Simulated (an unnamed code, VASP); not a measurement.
**One calculation of LaBrCl, two programs**

File INCAR:

```
PREC = Accurate ; ENCUT = 520
EDIFF = 1E-6 ; ISMEAR = 0
SIGMA = 0.1 ; LREAL = F
LASPH = T ; NELM = 150
ALGO = Fast ; ISIF = 2
LWAVE = F ; LCHARG = T
ISPIN = 2 ; MAGMOM = 1 0 0
LORBIT = 11 ; LMAXMIX = 6
LDIPOL = T ; IDIPOL = 3
DIPOL = 0.5 0.5 0.500 ; GGA = PE
IVDW = 12 ; LELF = T
LVHAR = T ; LVACPOTAV = T
NBANDS = 24
```

File KPOINTS:

```
Automatic mesh
0
Gamma
  6 6 1
```

Contents of POSCAR:

```
LaBrCl
1.0
    4.0817462400      0.0000000000      0.0000000000
   -2.0408731200      3.5348959356      0.0000000000
    0.0000000000      0.0000000000     32.0000000000
La Cl Br
1 1 1
Direct
    0.0000000000      0.0000000000      0.5000000000
    0.3333333333      0.6666666667      0.5586658989
    0.3333333333      0.6666666667      0.4413341011
```

Input for the unnamed code:

```yaml
crystal:
  lattice:
    - [4.08174624, 0.0, 0.0]
    - [-2.04087312, 3.5348959356, 0.0]
    - [0.0, 0.0, 32.0]
  atoms:
    - { symbol: La, position: [0.0, 0.0, 0.5], spin: 1.0 }
    - { symbol: Cl, position: [0.3333333333, 0.6666666667, 0.5586658989] }
    - { symbol: Br, position: [0.3333333333, 0.6666666667, 0.4413341011] }
  periodic: [true, true, false]
basis:
  ecutwfc: 420
kpoints:
  mp_grid: { grid: [6, 6, 1] }
hamiltonian:
  xc: pbe
  dispersion: d3bj
scf:
  occupations: { method: gaussian, width: 0.1 }
  lower_state_search: "off"
output:
  forces: true
  stress: true
  eigenvalues: true
  populations: true
magnetization:
  spin_polarized: true
```

The cell was built by a generator and needn't be a form met in nature.

Alike in both runs: task single point; functional PBE; dispersion D3(BJ); k mesh 6 × 6 × 1; occupations gaussian, width 0.1 eV; collinear spin.

|  | VASP | unnamed code |
| --- | --- | --- |
| version | VASP 6.6.1 | unnamed code |
| potentials or method | VASP PAW PBE potentials, release 64 (La, Cl, Br) | scalar-relativistic, plane waves, PAW |
| plane-wave cutoff (eV) | 520 | 420 |
| valence electrons in the cell | 25 | 25 |

|  | VASP | unnamed code | unnamed code less VASP |
| --- | --- | --- | --- |
| gap on the k mesh at the Fermi level (eV) | 0.64 | 0.64 | +0.002 |
| least direct gap on the mesh (eV) | 0.97 | 0.92 | -0.048 |
| rms of the force components (eV/Å) | 0.425 | 0.425 | +0.0002 |
| net moment per atom (μB) | 0.33 | 0.33 | 0.000 |
| size of the moment on the site where the two differ most (μB) | 0.41 | 0.35 | -0.057 |

Site moments also hang on the region over which each program counts them. Atom by atom the forces differ by 0.003 eV/Å (rms over components). With one functional, cell and mesh, what is left measures potentials, basis and numerics.

Caveats: spin-orbit coupling is left out, which moves the levels of the heavy elements. A hybrid or GW would open this gap; PBE tends to underestimate it.

Cost of the runs:

- unnamed code: 2.2 s of wall time on 4 threads of an AMD EPYC 9R45 (Zen 5), started by `dft run input.yaml --threads 4 --pin off --max-ram 10240MiB --backend cpu --events-out ev --progress --plain --runs-dir out`.

Each time is that of a single run on a shared host, so it is rough. A run may also have computed things that aren't shown. The unnamed code was a development build. These times show the scale of the cost.
